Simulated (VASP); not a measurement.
An input for Quantum ESPRESSO's pw.x (written as the equivalent of a VASP run, and not itself run):

```
&CONTROL
  calculation = 'vc-relax'
  pseudo_dir = './pseudo'
  outdir = './out'
  tprnfor = .true.
  tstress = .true.
  nstep = 60
  forc_conv_thr = 0.00039
/
&SYSTEM
  ibrav = 0
  nat = 1
  ntyp = 1
  ecutwfc = 96
  occupations = 'smearing'
  smearing = 'methfessel-paxton'
  degauss = 0.00735
  input_dft = 'pbesol'
  nspin = 2
  starting_magnetization(1) = -0.07
/
&ELECTRONS
  conv_thr = 7.3e-08
  electron_maxstep = 100
/
&IONS
/
&CELL
/
ATOMIC_SPECIES
  Mn 54.938 Mn.upf
CELL_PARAMETERS angstrom
    -1.3779412    1.3779412    1.3779412
     1.3779412   -1.3779412    1.3779412
     1.3779412    1.3779412   -1.3779412
ATOMIC_POSITIONS crystal
  Mn   0.0000000  0.0000000  0.0000000
K_POINTS automatic
  17 17 17 0 0 0
```

### Question
Write the VASP files for the same calculation (PBEsol).

### Answer
One answer among several that fit: 
**INCAR**
```
ISIF = 3
GGA = PS   # PBEsol
ISPIN = 2   # spin-polarised
EDIFFG = -0.01   # ionic stop
NSW = 60
SYSTEM = Mn
LASPH = .True.   # aspherical one-centre terms
EDIFF = 1E-6
LMAXMIX = 4   # l cut-off of mixed one-centre charges
IBRION = 2
LORBIT = 10
PREC = Accurate
MAGMOM = -0.7
LCHARG = .False.
LREAL = .False.   # projection in real space or not
SIGMA = 0.1
ALGO = Normal   # blocked Davidson
ENCUT = 400   # plane-wave cut-off (eV)
ISMEAR = 1   # Methfessel-Paxton
NELM = 100   # most electronic steps
LWAVE = .False.
```

**KPOINTS**
```
Regular mesh
0
Gamma
  17 17 17
```

### POSCAR
```
Mn
1.0
 -1.3779411898   1.3779411898   1.3779411898
  1.3779411898  -1.3779411898   1.3779411898
  1.3779411898   1.3779411898  -1.3779411898
Mn
1
Cartesian
  0.0000000000   0.0000000000   0.0000000000
```

POTCAR, in this order: Mn_pv (PBE.64 set). Program: vasp_std.

Limits of the translation: the potentials are each code's own (VASP's PAW set, PseudoDojo norm-conserving files in pw.x), so ENCUT and ecutwfc are chosen apart and not converted; conv_thr bounds pw.x's estimated SCF error, while EDIFF bounds the energy change between steps; starting_magnetization is a fraction of the valence charge and MAGMOM a moment in μB, so they match only roughly; forc_conv_thr acts on force components and is met together with etot_conv_thr.

The structure comes from a measured Mn entry (Im-3m) of the Crystallography Open Database, whose conditions weren't checked. This run relaxes it. Symmetry was kept, so distortions that lower it aren't found. The start is the result of an earlier pass.
